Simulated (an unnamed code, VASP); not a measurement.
# Al17Cu29Si33 (liquid Cu37Al22Si42 at 1600 K): VASP beside the unnamed code, part 2 of 2

One calculation is typed for both programs; each brings its own data sets. How far apart do they land? The cell is taken from a series of runs on this material, whose earlier steps may have relaxed, scaled, displaced or heated it; both programs get it as it stands.

VASP 6.6.1 and the unnamed code.

So far: Set-up; VASP: single point, PBE.

**3. The unnamed code: single point, PBE**

Level of this step: the unnamed code beside VASP: Kohn-Sham DFT, plane waves, PBE (unnamed code).

The unnamed code runs on its default PAW (the set named soft_2) files.

The same cell, functional, mesh and smearing now go to the unnamed code, which takes its cutoff from its data sets.

input.yaml reads:

```yaml
crystal:
  lattice:
    - [11.34996, 0.0, 0.0]
    - [0.0, 11.34996, 0.0]
    - [0.0, 0.0, 11.34996]
  atoms:
    - { symbol: Cu, position: [0.62938, 0.51357, 0.55085] }
    - { symbol: Cu, position: [0.87475, 0.7055, 0.70529] }
    - { symbol: Cu, position: [0.8414, 0.53717, 0.4825] }
    - { symbol: Cu, position: [0.61393, 0.01983, 0.76419] }
    - { symbol: Cu, position: [0.38131, 0.79992, 0.03104] }
    - { symbol: Cu, position: [0.36367, 0.37421, 0.05227] }
    - { symbol: Cu, position: [0.1058, 0.6346, 0.65568] }
    - { symbol: Cu, position: [0.23983, 0.73475, 0.91617] }
    - { symbol: Cu, position: [0.34582, 0.3706, 0.75641] }
    - { symbol: Cu, position: [0.53821, 0.85588, 0.28639] }
    - { symbol: Cu, position: [0.47804, 0.04593, 0.34137] }
    - { symbol: Cu, position: [0.46362, 0.3553, 0.43895] }
    - { symbol: Cu, position: [0.6366, 0.42904, 0.36344] }
    - { symbol: Cu, position: [0.09592, 0.13328, 0.37977] }
    - { symbol: Cu, position: [0.27017, 0.14103, 0.72925] }
    - { symbol: Cu, position: [0.59113, 0.00538, 0.98134] }
    - { symbol: Cu, position: [0.17248, 0.06246, 0.08003] }
    - { symbol: Cu, position: [0.72291, 0.11189, 0.57673] }
    - { symbol: Cu, position: [0.1812, 0.43947, 0.56141] }
    - { symbol: Cu, position: [0.73931, 0.0205, 0.10188] }
    - { symbol: Cu, position: [0.66766, 0.84896, 0.47082] }
    - { symbol: Cu, position: [0.97872, 0.90638, 0.95964] }
    - { symbol: Cu, position: [0.33515, 0.7142, 0.21393] }
    - { symbol: Cu, position: [0.64374, 0.5492, 0.80587] }
    - { symbol: Cu, position: [0.77581, 0.34911, 0.97998] }
    - { symbol: Cu, position: [0.93874, 0.74364, 0.26341] }
    - { symbol: Cu, position: [0.76979, 0.33921, 0.21659] }
    - { symbol: Cu, position: [0.48012, 0.82618, 0.69819] }
    - { symbol: Cu, position: [0.20906, 0.91458, 0.55388] }
    - { symbol: Al, position: [0.66299, 0.74088, 0.67131] }
    - { symbol: Al, position: [0.80016, 0.30463, 0.45128] }
    - { symbol: Al, position: [0.12737, 0.38541, 0.11619] }
    - { symbol: Al, position: [0.81028, 0.10707, 0.89312] }
    - { symbol: Al, position: [0.97561, 0.4116, 0.90985] }
    - { symbol: Al, position: [0.93626, 0.52665, 0.12902] }
    - { symbol: Al, position: [0.66739, 0.76381, 0.12396] }
    - { symbol: Al, position: [0.46536, 0.57434, 0.06787] }
    - { symbol: Al, position: [0.90914, 0.26156, 0.68789] }
    - { symbol: Al, position: [0.72289, 0.99955, 0.3185] }
    - { symbol: Al, position: [0.90391, 0.17276, 0.24262] }
    - { symbol: Al, position: [0.07326, 0.12252, 0.86449] }
    - { symbol: Al, position: [0.07511, 0.09712, 0.59486] }
    - { symbol: Al, position: [0.67704, 0.2993, 0.73765] }
    - { symbol: Al, position: [0.81658, 0.49765, 0.71846] }
    - { symbol: Al, position: [0.85332, 0.92312, 0.61399] }
    - { symbol: Al, position: [0.7785, 0.75046, 0.9021] }
    - { symbol: Si, position: [0.70111, 0.54094, 0.05369] }
    - { symbol: Si, position: [0.30352, 0.90608, 0.81893] }
    - { symbol: Si, position: [0.59884, 0.18769, 0.26561] }
    - { symbol: Si, position: [0.88666, 0.7887, 0.09556] }
    - { symbol: Si, position: [0.28128, 0.57535, 0.40893] }
    - { symbol: Si, position: [0.88283, 0.04406, 0.44487] }
    - { symbol: Si, position: [0.3856, 0.01672, 0.0127] }
    - { symbol: Si, position: [0.28782, 0.21584, 0.94747] }
    - { symbol: Si, position: [0.50043, 0.71709, 0.49282] }
    - { symbol: Si, position: [0.30752, 0.10797, 0.25227] }
    - { symbol: Si, position: [0.39785, 0.3001, 0.23356] }
    - { symbol: Si, position: [0.16781, 0.85094, 0.12498] }
    - { symbol: Si, position: [0.02987, 0.74988, 0.86729] }
    - { symbol: Si, position: [0.50672, 0.43848, 0.86406] }
    - { symbol: Si, position: [0.23422, 0.27972, 0.40434] }
    - { symbol: Si, position: [0.3309, 0.59516, 0.80122] }
    - { symbol: Si, position: [0.39957, 0.49328, 0.5864] }
    - { symbol: Si, position: [0.34212, 0.85456, 0.36893] }
    - { symbol: Si, position: [0.74853, 0.6259, 0.28951] }
    - { symbol: Si, position: [0.1096, 0.87842, 0.36603] }
    - { symbol: Si, position: [0.94233, 0.73298, 0.46176] }
    - { symbol: Si, position: [0.46034, 0.18661, 0.79212] }
    - { symbol: Si, position: [0.15297, 0.59565, 0.04065] }
    - { symbol: Si, position: [0.31368, 0.74273, 0.60708] }
    - { symbol: Si, position: [0.53146, 0.23822, 0.00409] }
    - { symbol: Si, position: [0.09567, 0.66469, 0.27578] }
    - { symbol: Si, position: [0.96325, 0.97085, 0.23215] }
    - { symbol: Si, position: [0.0868, 0.43122, 0.72555] }
    - { symbol: Si, position: [0.5422, 0.99079, 0.55611] }
    - { symbol: Si, position: [0.49888, 0.5615, 0.29159] }
    - { symbol: Si, position: [0.96763, 0.17928, 0.05485] }
    - { symbol: Si, position: [0.5299, 0.75262, 0.89577] }
    - { symbol: Si, position: [0.36386, 0.13113, 0.54403] }
kpoints:
  mp_grid: { grid: [1, 1, 1] }
hamiltonian:
  xc: pbe
scf:
  occupations: { method: fermi_dirac, width: 0.05 }
output:
  forces: true
  eigenvalues: true
  populations: true
  stress: true
```

Started as:

```bash
$ dft run input.yaml --threads 8 --pin off --max-ram 15872MiB --backend cpu --events-out ev --progress --plain --runs-dir out
```

Numbers of over 12 decimals in the logs are rounded to 6 here.

Log:

```text
Engine: dft, aarch64-unknown-linux-gnu
Pseudopotentials: kind: paw
Pseudopotential: Cu, paw, valence charge 19, recommended cutoff 420 eV (normal), Cu.paw
Pseudopotential: Al, paw, valence charge 3, recommended cutoff 420 eV (normal), Al.paw
Pseudopotential: Si, paw, valence charge 4, recommended cutoff 420 eV (normal), Si.paw
Functional definition: PBE
  parameter kappa = 0.804
  parameter beta = 0.066725
  exchange = pbe_x(kappa = kappa, mu = beta*pi^2/3)
  correlation = pbe_c(beta = beta)
Crystal: 79 atoms, lattice volume = 1462.120 Å³
Basis set: ecut = 420 eV, 28425 PW (Γ), exchange–correlation on 160×160×160 points (8 copies of the dense FFT grid, shifted against one another)
Bands: 446, of which v1, the nominal top of the filled ones, is band 367 counted from 1 (366 counted from 0)
Symmetry: 1 space group operations
Space group: P1 (ITA 1), of the structure as read, at distance tolerance 1.1e-4 Å
k-points: 1
Non-local potential: Cu, projectors of the file, l = 0: 3, l = 1: 2, l = 2: 3, l = 3: 1
Non-local potential: Al, projectors of the file, l = 0: 2, l = 1: 2, l = 2: 1
Non-local potential: Si, projectors of the file, l = 0: 2, l = 1: 2, l = 2: 2
PAW form: soft (Blöchl's): semilocal exchange-correlation on the pseudo side does not see the compensation charge
PAW one-centre angular grid: Cu, 590 points (default); XC on 64 Gauss nodes
PAW one-centre angular grid: Al, 110 points (default); XC on 64 Gauss nodes
PAW one-centre angular grid: Si, 110 points (default); XC on 64 Gauss nodes
Initial density: superposition of atomic densities (neutral atoms: chi_scale 0, normalization atom), corrected by the library's trained network
Initial wavefunctions: pseudopotential atomic-orbital guess
Functional: x = pbe(κ = 0.804, μ = 0.219515), c = pbe(β = 0.066725)
SCF iter   1: F=—  HF=-222210.177978 eV  |F-HF|=—  |Δ(HF+E_count)|=         —  Δρ=5.27e-3  dr2=1.39e0  ethr=1.77e-3  ⟨swp⟩=6.0  Hψ=1683  notcnv=0  defer=39
preconditioner: auto → Kerker (q_TF=auto, 2.432 Å⁻¹)  [metal: Δε(μ)=0.028 eV  Ē_g=5.974 eV  σ=0.050 eV  W_gap=0.14  n_scr=364 (ndim 8)  ℏωp=21.8 eV  f_vac=0.008  D(μ)=35.99/eV (n_scr^D=250)]
SCF iter   2: F=—  HF=-222210.049552 eV  |F-HF|=—  |Δ(HF+E_count)|=   1.28e-1  Δρ=3.10e-3  dr2=6.07e-1  ethr=1.90e-4  ⟨swp⟩=1.0  Hψ=513  notcnv=0  defer=39
SCF iter   3: F=—  HF=-222209.963525 eV  |F-HF|=—  |Δ(HF+E_count)|=   8.60e-2  Δρ=2.58e-3  dr2=9.35e-2  ethr=8.27e-5  ⟨swp⟩=2.0  Hψ=659  notcnv=0  defer=39
SCF iter   4: F=—  HF=-222209.947581 eV  |F-HF|=—  |Δ(HF+E_count)|=   1.59e-2  Δρ=5.28e-4  dr2=8.62e-3  ethr=1.27e-5  ⟨swp⟩=2.0  Hψ=765  notcnv=0  defer=39
SCF iter   5: F=—  HF=-222209.946969 eV  |F-HF|=—  |Δ(HF+E_count)|=   6.12e-4  Δρ=2.10e-4  dr2=1.75e-3  ethr=1.17e-6  ⟨swp⟩=2.0  Hψ=559  notcnv=0  defer=39
SCF iter   6: F=—  HF=-222209.946975 eV  |F-HF|=—  |Δ(HF+E_count)|=   5.78e-6  Δρ=2.05e-4  dr2=6.08e-4  ethr=2.39e-7  ⟨swp⟩=2.0  Hψ=755  notcnv=0  defer=39
SCF iter   7: F=—  HF=-222209.946827 eV  |F-HF|=—  |Δ(HF+E_count)|=   1.48e-4  Δρ=8.20e-5  dr2=2.03e-4  ethr=8.28e-8  ⟨swp⟩=2.0  Hψ=752  notcnv=0  defer=39
SCF iter   8: F=—  HF=-222209.946843 eV  |F-HF|=—  |Δ(HF+E_count)|=   1.63e-5  Δρ=3.22e-5  dr2=4.22e-5  ethr=2.77e-8  ⟨swp⟩=2.0  Hψ=524  notcnv=0  defer=39
SCF iter   9: F=—  HF=-222209.945159 eV  |F-HF|=—  |Δ(HF+E_count)|=   1.68e-3  Δρ=3.03e-5  dr2=1.88e-5  ethr=5.75e-9  ⟨swp⟩=2.0  Hψ=808  notcnv=0  defer=41
SCF iter  10: F=—  HF=-222209.945160 eV  |F-HF|=—  |Δ(HF+E_count)|=   1.16e-6  Δρ=2.17e-5  dr2=8.17e-6  ethr=2.56e-9  ⟨swp⟩=2.0  Hψ=772  notcnv=0  defer=41
SCF iter  11: F=—  HF=-222209.945160 eV  |F-HF|=—  |Δ(HF+E_count)|=   4.00e-7  Δρ=6.72e-6  dr2=1.58e-6  ethr=1.11e-9  ⟨swp⟩=2.0  Hψ=621  notcnv=0  defer=41
SCF iter  12: F=—  HF=-222209.945161 eV  |F-HF|=—  |Δ(HF+E_count)|=   4.36e-7  Δρ=6.99e-6  dr2=6.92e-7  ethr=2.15e-10  ⟨swp⟩=2.0  Hψ=712  notcnv=0  defer=41
SCF iter  13: F=—  HF=-222209.945161 eV  |F-HF|=—  |Δ(HF+E_count)|=   2.76e-9  Δρ=3.57e-6  dr2=1.96e-7  ethr=9.43e-11  ⟨swp⟩=2.0  Hψ=773  notcnv=0  defer=41
SCF iter  14: F=-222209.945161 eV  HF=-222209.945161 eV  |F-HF|=2.29e-8  |Δ(HF+E_count)|=   1.07e-8  Δρ=1.24e-6  dr2=4.19e-8  ethr=1.36e-11  ⟨swp⟩=12.0  Hψ=2051  notcnv=0
SCF 1 converged in 14 iterations: F = -222209.945161 eV  dr2 = 4.19e-8
  greatest PAW one-centre occupation: 1.000 electrons in one spin orbital (limit 2), on the Cu atom at site 6 (counted from 0), in its partial waves of l = 0
SCF converged after 14 iterations
Free energy (F): -222209.945161 eV
Harris-Foulkes:  -222209.945161 eV  (|F-HF|=2.29e-8)
Internal energy: -222209.631085 eV  (E = F + TS)
E sigma→0 (E₀):  -222209.788123 eV
Entropy (-TS):   -0.314076 eV (-3.976 meV/atom)
Fermi energy:    8.081707 eV
--- Per-component energies (eV) ---
  E_band       = -14826.006098
  E_kinetic    = 10274.985774
  E_local      = -191682.001902  (includes V_loc(G=0)·N_el)
[...]
atom  35  Al    -0.51996066     0.09770038     0.11411684
  atom  36  Al    -0.30376222     0.61921654    -0.09829060
  atom  37  Al     0.26660287    -0.05201240    -0.16343505
  atom  38  Al     0.40712232    -0.10629734    -0.21283687
  atom  39  Al    -1.11304658    -0.39929727    -0.53439374
  atom  40  Al    -0.87604400     0.74230648     2.04508006
  atom  41  Al     0.09400129     0.02261232    -0.60115834
  atom  42  Al     0.00876304    -0.07604720     0.42370595
  atom  43  Al    -0.22022032    -0.26773523     0.18529340
  atom  44  Al     1.07118313    -0.82196833    -1.04119451
  atom  45  Al    -0.35041547    -0.89846073     0.78435175
  atom  46  Al    -0.39233653    -0.23328955    -0.16768849
  atom  47  Si     0.18291735    -0.28266002     0.00759693
  atom  48  Si     0.88495121     0.36098590    -0.07787190
  atom  49  Si     0.66939670     1.79626651    -0.41502600
  atom  50  Si    -0.78950783     1.13712475    -2.03225060
  atom  51  Si     0.13725426     0.11892330     0.42172685
  atom  52  Si     1.15167884     0.71587497    -0.33626815
  atom  53  Si    -1.07619502     0.29936123    -0.47942903
  atom  54  Si     0.17149656    -0.84205117    -0.39804062
  atom  55  Si    -0.24886697    -0.40845297     0.00482928
  atom  56  Si    -1.03556560     0.24091827    -0.39706891
  atom  57  Si     0.05535794    -0.20571007     0.82709718
  atom  58  Si     0.51451760    -0.29580625     0.33880743
[...]
atom  72  Si     4.51240887    -1.98684106    -0.44243015
  atom  73  Si     0.23003282    -1.10925366     0.25717890
  atom  74  Si    -0.80555588     0.03617379     0.81514725
  atom  75  Si    -0.12952545     0.57310446     0.65352182
  atom  76  Si    -0.72945146     0.21432448     0.95004913
  atom  77  Si     0.82156979     0.76163844    -2.01861283
  atom  78  Si     0.90525437     0.08118497    -0.76144045
  atom  79  Si     0.03742356     0.12542935    -0.32870570
  max |Σ_I F_I| component: 3.27e-5 eV/Å
--- Stress (GPa, compression-positive) ---
       -5.714357      -0.066711      -0.381768
       -0.066711      -6.460723       0.147327
       -0.381768       0.147327      -3.487580
  P = ⅓ Tr σ = -5.2209 GPa (-52.209 kbar)
--- Band table (eV) ---
  k-point 0: bands = [... 363 lower, 7.8697, 7.9509, 7.9988, 8.0694, 8.1027, 8.1561, 8.2090, 8.2713, ... 75 higher]
--- Löwdin populations: 79 sites ---
  site symbol       q [e]
     0     Cu     18.5576
     1     Cu     18.4124
     2     Cu     18.5118
     3     Cu     18.5279
     4     Cu     18.4627
     5     Cu     18.3510
     6     Cu     18.5078
     7     Cu     18.4090
     8     Cu     18.4151
     9     Cu     18.5047
    10     Cu     18.3972
    11     Cu     18.4735
    12     Cu     18.5395
    13     Cu     18.4108
    14     Cu     18.3687
    15     Cu     18.5266
    16     Cu     18.3865
    17     Cu     18.4371
    18     Cu     18.4450
    19     Cu     18.6023
    20     Cu     18.4324
    21     Cu     18.4080
    22     Cu     18.4297
    23     Cu     18.4085
[...]
71     Si      4.1069
    72     Si      4.1094
    73     Si      4.3996
    74     Si      4.4345
    75     Si      4.2240
    76     Si      4.2193
    77     Si      4.2924
    78     Si      4.1662
  spilling = 0.007420 (of n_electrons = 734.000000)
```

Elapsed: 15 s, on 8 threads of Arm Neoverse V2, shared host; peak memory 2.1 GiB.

The run ends at a pressure of -5.22 GPa, with forces up to 5.0 eV/Å.

**4. Side by side**

Known differences besides the potentials themselves: the data sets hold 734 valence electrons in the unnamed code (on its default PAW (the set named soft_2) files) and 502 in VASP; the cutoff is 420 eV in the unnamed code and 600 eV in VASP (PREC = Accurate, projectors in real space). Total energies have different zeros and are not compared.

The two programs side by side:

```tsv
quantity	unnamed code	VASP	difference
pressure (GPa)	-5.22	-5.06	-0.16
```

Forces on 10 of the 79 atoms, those with the largest forces and the largest differences (eV/Å; atoms numbered as in POSCAR):

```tsv
atom	unnamed code x, y, z	VASP x, y, z
Cu8	-1.992, -0.448, -0.897	-1.984, -0.431, -0.893
Cu26	-2.951, 0.749, 1.060	-2.965, 0.764, 1.058
Al40	-0.876, 0.742, 2.045	-0.871, 0.729, 2.039
Si50	-0.790, 1.137, -2.032	-0.799, 1.122, -2.026
Si60	-1.829, -1.627, 1.084	-1.823, -1.631, 1.099
Si63	0.005, 0.501, -0.063	-0.001, 0.533, -0.065
Si72	4.512, -1.987, -0.442	4.520, -1.996, -0.440
Si74	-0.806, 0.036, 0.815	-0.833, 0.029, 0.854
Si75	-0.130, 0.573, 0.654	-0.156, 0.586, 0.644
Si77	0.822, 0.762, -2.019	0.816, 0.760, -2.020
```

The forces differ by 11 meV/Å r.m.s., which is 1.4 % of the r.m.s. force of 0.775 eV/Å (both taken over all components).

**5. Outcome**

| Property | Result |
| --- | --- |
| r.m.s. force difference (single point, PBE) | 1.4 % of the r.m.s. force |

What this shows: The r.m.s. force difference is 1.4 % of the r.m.s. force (single point, PBE), within the 3 % picked in this series as the mark of a large difference. The data sets hold unlike numbers of valence electrons (734 in the unnamed code and 502 in VASP), so part of the differences may come from the potentials. Such differences can come from data sets, numerical settings and the points named under the comparisons, not from the functional's error against experiment.

[Lines on the potential files, build, host, timing and source positions are cut from VASP's logs without a mark.]

[Logs are printed without paths, hosts, clocks, repeated set-up lines and the standing remarks that a program may print on its own settings, such as how far it seeks lower states.]

[Hosts, paths, dates, database ids (printed as entryN), source tags and the programs' standing remarks are cut or masked in the printed files.]

[VASP runs that did not converge can be left out without a line of their own.]
